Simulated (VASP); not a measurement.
These are r2SCAN meta-GGA with spin-orbit coupling, VASP's PBE PAW potentials (set 64) (plane waves; VASP) values and carry that method's errors.

VASP ran on this input.

INCAR:
```
SYSTEM = BAs
PREC = Accurate; ENCUT = 520; LREAL = .FALSE.
LASPH = .TRUE.
EDIFF = 1E-6; NELM = 100; ALGO = Normal
LMAXMIX = 4; LMIXTAU = .TRUE.
ISMEAR = 0; SIGMA = 0.05
METAGGA = R2SCAN; GGA_COMPAT = .FALSE.
MAGMOM = 0 0 0 0 0 0
LSORBIT = .TRUE.
LWAVE = .FALSE.; LCHARG = .FALSE.
```

POSCAR:
```
BAs
1
    0.0000000000     2.3932033126     2.3932033126
    2.3932033126     0.0000000000     2.3932033126
    2.3932033126     2.3932033126     0.0000000000
B As
1 1
Direct
  0.2500000000   0.2500000000   0.2500000000
  0.0000000000   0.0000000000   0.0000000000
```

KPOINTS:
```
Automatic
0
G
 9 9 9
```

### KPOINTS_OPT
```
k-points along high-symmetry lines
8
Line-mode
Reciprocal
  0.000000   0.000000   0.000000 ! GAMMA
 -0.500000  -0.500000   0.000000 ! X

 -0.500000  -0.500000   0.000000 ! X
 -0.375000  -0.375000   0.250000 ! U

 -0.375000   0.000000   0.375000 ! K
  0.000000   0.000000   0.000000 ! GAMMA

  0.000000   0.000000   0.000000 ! GAMMA
  0.000000   0.000000   0.500000 ! L

  0.000000   0.000000   0.500000 ! L
 -0.500000  -0.250000   0.250000 ! W

 -0.500000  -0.250000   0.250000 ! W
 -0.500000  -0.500000   0.000000 ! X
```

POTCAR, in this order: B As (PBE.64 set). Program: vasp_ncl.

The run wrote:

OSZICAR:
```
       N       E                     dE             d eps       ncg     rms          rms(c)
DAV:   1     0.624777702515E+01    0.62478E+01   -0.34954E+03  1760   0.903E+02
DAV:   2    -0.226269311718E+02   -0.28875E+02   -0.26373E+02  2568   0.152E+02
DAV:   3    -0.238494796530E+02   -0.12225E+01   -0.12152E+01  2264   0.281E+01
DAV:   4    -0.238552746685E+02   -0.57950E-02   -0.57935E-02  2040   0.225E+00
DAV:   5    -0.238552992233E+02   -0.24555E-04   -0.24555E-04  2136   0.145E-01    0.495E+00
DAV:   6    -0.222152445561E+02    0.16401E+01   -0.52368E-01  1992   0.724E+00    0.288E+00
DAV:   7    -0.220519247249E+02    0.16332E+00   -0.23275E-01  2088   0.459E+00    0.825E-01
DAV:   8    -0.220492885231E+02    0.26362E-02   -0.17364E-01  1760   0.437E+00    0.411E-01
DAV:   9    -0.222262953796E+02   -0.17701E+00   -0.19459E-02  1784   0.145E+00    0.178E-01
DAV:  10    -0.222388719702E+02   -0.12577E-01   -0.13452E-03  2096   0.367E-01    0.155E-01
DAV:  11    -0.222607752511E+02   -0.21903E-01   -0.21781E-03  1768   0.611E-01    0.705E-02
DAV:  12    -0.222655770118E+02   -0.48018E-02   -0.34323E-03  2040   0.672E-01    0.235E-02
DAV:  13    -0.222656792527E+02   -0.10224E-03   -0.70422E-05  1808   0.879E-02    0.148E-02
DAV:  14    -0.222657428996E+02   -0.63647E-04   -0.12673E-05  2008   0.412E-02    0.484E-03
DAV:  15    -0.222657368195E+02    0.60801E-05   -0.42032E-06  2088   0.236E-02    0.349E-03
DAV:  16    -0.222657376140E+02   -0.79448E-06   -0.46840E-07  1296   0.872E-03
   1 F= -.22265738E+02 E0= -.22265738E+02  d E =-.515588E-14  mag=     0.0000    -0.0000     0.0000
       N       E                     dE             ncg
```

File OUTCAR:
```
------------------------ aborting loop because EDIFF is reached ----------------------------------------
  FORCE on cell =-STRESS in cart. coord.  units (eV):
  Direction    XX          YY          ZZ          XY          YZ          ZX
  --------------------------------------------------------------------------------------
  Total       -0.0036212     -0.0036212     -0.0036212     -0.0000000     -0.0000000     -0.0000000
  in kB       -0.2116400     -0.2116400     -0.2116400     -0.0000000     -0.0000000     -0.0000000
  external PRESSURE =      -0.2116400 kB  Pullay stress =       0.0000000 kB
  volume of cell :       27.41
      direct lattice vectors                 reciprocal lattice vectors
     0.000000000  2.393203313  2.393203313    -0.208924999  0.208924999  0.208924999
     2.393203313  0.000000000  2.393203313     0.208924999 -0.208924999  0.208924999
     2.393203313  2.393203313  0.000000000     0.208924999  0.208924999 -0.208924999
  FREE ENERGIE OF THE ION-ELECTRON SYSTEM (eV)
  ---------------------------------------------------
  free  energy   TOTEN  =       -22.2657376140 eV

  energy  without entropy=      -22.2657376140  energy(sigma->0) =      -22.26573761

 Ion:    1  E_soc:     -0.0000090

 Ion:    2  E_soc:     -0.0204363
```
(Selected blocks of OUTCAR.)

The structure comes from a computed database's BAs entry (F-43m); how it stands against other phases isn't given here. It was relaxed first.
